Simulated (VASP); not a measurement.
OSZICAR of a VASP run on HgI₂ (space group Cmc2_1):

File OSZICAR:
```
       N       E                     dE             d eps       ncg     rms          rms(c)
DAV:   1     0.318707100696E+03    0.31871E+03   -0.15938E+04 11540   0.384E+02
DAV:   2     0.771220235992E+01   -0.31099E+03   -0.28028E+03 13464   0.122E+02
DAV:   3    -0.102755932946E+02   -0.17988E+02   -0.17800E+02 13984   0.307E+01
DAV:   4    -0.105037753973E+02   -0.22818E+00   -0.22809E+00 13856   0.323E+00
DAV:   5    -0.105083786383E+02   -0.46032E-02   -0.46030E-02 13843   0.452E-01    0.113E+01
DAV:   6    -0.974201693084E+01    0.76636E+00   -0.37317E-01 13915   0.458E+00    0.890E+00
DAV:   7    -0.967516937844E+01    0.66848E-01   -0.21169E-01 13792   0.119E+00    0.361E+00
DAV:   8    -0.967115988130E+01    0.40095E-02   -0.49125E-02 13571   0.771E-01    0.772E-01
DAV:   9    -0.967076193962E+01    0.39794E-03   -0.22434E-03 13776   0.145E-01    0.281E-01
DAV:  10    -0.967082168947E+01   -0.59750E-04   -0.40688E-04 12923   0.447E-02    0.790E-02
DAV:  11    -0.967083600782E+01   -0.14318E-04   -0.72580E-05 13960   0.244E-02    0.558E-02
DAV:  12    -0.967083810225E+01   -0.20944E-05   -0.29894E-06 13464   0.524E-03    0.399E-02
DAV:  13    -0.967084108520E+01   -0.29830E-05   -0.32994E-06 12912   0.489E-03    0.591E-03
DAV:  14    -0.967084099094E+01    0.94260E-07   -0.13132E-07 13488   0.855E-04
   1 F= -.96708410E+01 E0= -.96708410E+01  d E =-.361296E-18
 imaginary and real dielectric function
```

**Question.** Which electronic solver shows in the log?

**Answer.** It is blocked Davidson (ALGO = Normal, or the opening steps of other solvers). The INCAR had ALGO = Normal.

**Question.** Can the final energy be trusted as converged?

**Answer.** The calculation finished and met its thresholds. It stopped with EDIFF = 1E-7, NELM = 100 (PBEsol GGA, plane waves, VASP's PBE PAW potentials (set 64)). The dielectric response may not be converged in the k-mesh; for small gaps it tends to come out too large. Without a dispersion term in the relaxation, distances and binding between the weakly bound layers, chains or molecules are unreliable, and so is what depends on them.

The structure comes from a computed database's HgI2 entry (Cmc2_1); how it stands against other phases isn't given here. It was relaxed first, which changed the volume by -11 %.
